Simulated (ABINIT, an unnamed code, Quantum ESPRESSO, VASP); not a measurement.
Code comparison for As (R-3m, 2 atoms in the cell)

Self-consistent single point.

```
As
1.0
    3.68036    -1.88000     0.00000
    3.68036     1.88000     0.00000
    2.72002     0.00000     3.11142
As
2
Cartesian
  2.28833   0.00000   0.70629
  7.79242   0.00000   2.40513
```

Shared settings, as the unnamed code writes them: kpoints.mp_grid.grid = 7 7 7; scf.occupations.method = fermi_dirac; scf.occupations.width = 0.05 eV. Potentials and cutoffs stand in the table.

```csv
code,model,pressure (GPa),largest force (eV/Å),cutoff
Quantum ESPRESSO,"PBEsol, PSlibrary PAW (PBE) pseudopotentials",-0.10,0.189,30 Ry
unnamed code,"PBEsol, default PAW files made with PBE",-0.32,0.143,default
VASP,"PBEsol, VASP's PBE PAW potentials (set 64)",0.11,0.210,300 eV
ABINIT,"PBEsol, norm-conserving pseudopotentials (PseudoDojo nc-sr-04 PBEsol standard)",-0.24,0.150,42 Ha
```

The spread over the programs that give each value: pressure within 0.43 GPa; largest force within 0.067 eV/Å.

The unnamed code's pressure is given at a fixed set of plane waves, as the other plane-wave codes print theirs.

VASP's run is marked for a possible Pulay error in its stress at this cutoff; no cutoff test was made.

The starting cell has typed, rounded lattice constants, without a prior relaxation at this level.

Left out of this page: GPAW, CP2K, PySCF, Elk, FLEUR and SIESTA (not drawn, or without a comparable value).

Keys are those of the unnamed code.
